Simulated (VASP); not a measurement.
```
As
1.0
    3.73005    -1.98622    -0.00280
    3.73005     1.98622    -0.00280
    2.75447     0.00000     3.28443
As
2
Direct
  0.22709   0.22709   0.22709
  0.77291   0.77291   0.77291
```

Computed with PBE GGA, VASP's PBE PAW potentials (set 64) (plane waves; VASP). Run with 480 eV cut-off, 10×10×10 Γ-centred mesh, first-order Methfessel-Paxton smearing of 0.10 eV, potentials As.

Problem. The ions are relaxed. What does this cell relax into?

Solution. 
```
As
1.0
    3.73005    -1.98622    -0.00280
    3.73005     1.98622    -0.00280
    2.75447     0.00000     3.28443
As
2
Direct
  0.22778   0.22778   0.21896
  0.77222   0.77222   0.78104
```
Space group C2/m (12), at a tolerance of 0.03 Å.

Problem. How much energy does the relaxation gain?

Solution. The energy (σ→0) changes by -5.3 meV/atom, in 5 ionic steps.

The compound is As in the a7 structure. This cell was strained or had an atom moved on purpose. Symmetry was kept, so distortions that lower it aren't found.
